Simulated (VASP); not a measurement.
Data:

```
Mg53Si28
1.0
    0.00000     9.54072     9.54072
    9.54072     0.00000     9.54072
    9.54072     9.54072     0.00000
Mg Si
53 28
Direct
  0.08333   0.08333   0.08333
  0.25000   0.25000   0.25000
  0.08333   0.08333   0.41667
  0.25000   0.25000   0.58333
  0.08333   0.08333   0.75000
  0.25000   0.25000   0.91667
  0.08333   0.41667   0.08333
  0.25000   0.58333   0.25000
  0.08333   0.41667   0.41667
  0.08572   0.41193   0.75113
  0.25000   0.58333   0.91667
  0.08333   0.75000   0.08333
  0.25000   0.91667   0.25000
  0.07982   0.75093   0.41506
  0.25000   0.91667   0.58333
  0.08205   0.75650   0.74825
  0.25000   0.91667   0.91667
  0.41667   0.08333   0.08333
  0.58333   0.25000   0.25000
  0.41667   0.08333   0.41667
  0.58333   0.25000   0.58333
  0.41667   0.08333   0.75000
  0.58333   0.25000   0.91667
  0.41667   0.41667   0.08333
  0.58333   0.58333   0.25000
  0.41434   0.41565   0.41487
  0.58333   0.58333   0.58333
  0.41619   0.41405   0.74943
  0.58333   0.58333   0.91667
  0.41667   0.75000   0.08333
  0.58333   0.91667   0.25000
  0.41532   0.74980   0.41711
  0.58333   0.91667   0.58333
  0.41667   0.75000   0.75000
  0.58333   0.91667   0.91667
  0.75000   0.08333   0.08333
  0.91667   0.25000   0.25000
  0.75000   0.08333   0.41667
  0.91667   0.25000   0.58333
  0.75000   0.08333   0.75000
  0.91667   0.25000   0.91667
  0.75000   0.41667   0.08333
  0.91667   0.58333   0.25000
  0.75000   0.41667   0.41667
  0.91667   0.58333   0.58333
  0.75000   0.41667   0.75000
  0.91667   0.58333   0.91667
  0.75000   0.75000   0.08333
  0.91667   0.91667   0.25000
  0.75000   0.75000   0.41667
  0.91667   0.91667   0.58333
  0.75000   0.75000   0.75000
  0.91667   0.91667   0.91667
  0.00000   0.00000   0.00000
  0.00000   0.00000   0.33333
  0.00000   0.00000   0.66667
  0.00000   0.33333   0.00000
  0.24786   0.58566   0.58326
  0.00000   0.33333   0.33333
  0.00000   0.33333   0.66667
  0.00000   0.66667   0.00000
  0.00000   0.66667   0.33333
  0.00113   0.66140   0.66710
  0.33333   0.00000   0.00000
  0.33333   0.00000   0.33333
  0.33333   0.00000   0.66667
  0.33333   0.33333   0.00000
  0.33333   0.33333   0.33333
  0.33132   0.33695   0.66406
  0.33333   0.66667   0.00000
  0.33099   0.66576   0.33812
  0.33348   0.66666   0.66521
  0.66667   0.00000   0.00000
  0.66667   0.00000   0.33333
  0.66667   0.00000   0.66667
  0.66667   0.33333   0.00000
  0.66667   0.33333   0.33333
  0.66667   0.33333   0.66667
  0.66667   0.66667   0.00000
  0.66667   0.66667   0.33333
  0.66667   0.66667   0.66667
```
Cell charge -1.

Level of theory: PBE GGA, VASP's PBE PAW potentials (set 64) (plane waves; VASP). Settings: PREC = Normal, LREAL = Auto, ISYM = 0, NELECT = 219.0, EDIFF = 1E-5, 400 eV cut-off, 1×1×1 Γ-centred mesh, Gaussian smearing of 0.050 eV, potentials Mg Si. The cell's moment is fixed (NUPDOWN = 1).

The cell is charged, with a uniform compensating background. The supercell is sampled at Γ alone, which is coarse: total energies, pressure and levels can be off, energies of defects by several tenths of an eV. The run has a spin-polarised start.

### Question
The ions are relaxed. Give the cell that the relaxation ends in.

### Answer

```
Mg53Si28
1.0
    0.00000     9.54072     9.54072
    9.54072     0.00000     9.54072
    9.54072     9.54072     0.00000
Mg Si
53 28
Direct
  0.08412   0.08284   0.08398
  0.25044   0.24962   0.24965
  0.08391   0.08091   0.41751
  0.25141   0.25117   0.58477
  0.08411   0.08291   0.74899
  0.25151   0.25099   0.91232
  0.08356   0.41686   0.08248
  0.25162   0.58341   0.25235
  0.08341   0.41674   0.41681
  0.08413   0.41763   0.74899
  0.25187   0.58352   0.91223
  0.08380   0.74935   0.08335
  0.24952   0.91238   0.25493
  0.08408   0.75047   0.41777
  0.24957   0.91239   0.58307
  0.08417   0.75033   0.74725
  0.25032   0.91697   0.91630
  0.41566   0.08282   0.08382
  0.58265   0.25052   0.25056
  0.41554   0.08293   0.41743
  0.57887   0.25100   0.58494
  0.41702   0.08203   0.75042
  0.58260   0.25050   0.91597
  0.41613   0.41728   0.08310
  0.57888   0.58346   0.25225
  0.41552   0.41756   0.41768
  0.57880   0.58353   0.58530
  0.41552   0.41761   0.74884
  0.58311   0.58330   0.91683
  0.41698   0.74977   0.08258
  0.58292   0.91642   0.25023
  0.41363   0.75040   0.41781
  0.58287   0.91690   0.58366
  0.41709   0.74983   0.75058
  0.58289   0.91691   0.91636
  0.74986   0.08347   0.08322
  0.91652   0.24974   0.24983
  0.75049   0.08287   0.41753
  0.91648   0.24974   0.58363
  0.75044   0.08298   0.74887
  0.91724   0.25032   0.91618
  0.74985   0.41729   0.08324
  0.91626   0.58408   0.24968
  0.74917   0.41682   0.41683
  0.91892   0.58329   0.58510
  0.74985   0.41717   0.74953
  0.91890   0.58339   0.91247
  0.74997   0.74932   0.08330
  0.91674   0.91649   0.25011
  0.74989   0.74915   0.41741
  0.92137   0.91245   0.58304
  0.74905   0.74974   0.75054
  0.91680   0.91652   0.91636
  0.00018   0.00011   0.99984
  0.99998   0.99985   0.33337
  0.00004   0.99985   0.66664
  0.00026   0.33298   0.99980
  0.24511   0.59648   0.57893
  0.00005   0.33297   0.33327
  0.00019   0.33293   0.66675
  0.00039   0.66682   0.99902
  0.00020   0.66675   0.33362
  0.01528   0.66202   0.66112
  0.33326   0.99851   0.00144
  0.33304   0.99976   0.33349
  0.33330   0.99865   0.66661
  0.33331   0.33310   0.99966
  0.33314   0.33309   0.33350
  0.32733   0.35051   0.66088
  0.33399   0.66664   0.99967
  0.32739   0.66180   0.34929
  0.32736   0.66179   0.66114
  0.66645   0.00019   0.99968
  0.66646   0.00005   0.33347
  0.66799   0.99864   0.66660
  0.66670   0.33324   0.99993
  0.66644   0.33301   0.33352
  0.66641   0.33314   0.66662
  0.66624   0.66646   0.99970
  0.66545   0.66686   0.33372
  0.66622   0.66640   0.66763
```
Cell charge -1. The cell ends with 1.00 μB, on the first 30 sites 0.00 0.00 0.00 0.00 0.00 0.00 0.00 0.00 0.00 0.00 0.00 0.00 0.01 0.00 0.01 0.00 0.00 0.00 0.00 0.00 0.00 0.02 0.00 0.00 0.00 0.00 0.00 0.00 0.01 0.00 μB.

### Question
How much energy does the relaxation gain?

### Answer
The energy (σ→0) changes by -3.5 meV/atom, in 12 ionic steps.

The cell is a supercell of antifluorite Mg2Si with a defect, a Si atom on a Mg site: Si_Mg, charge -1.
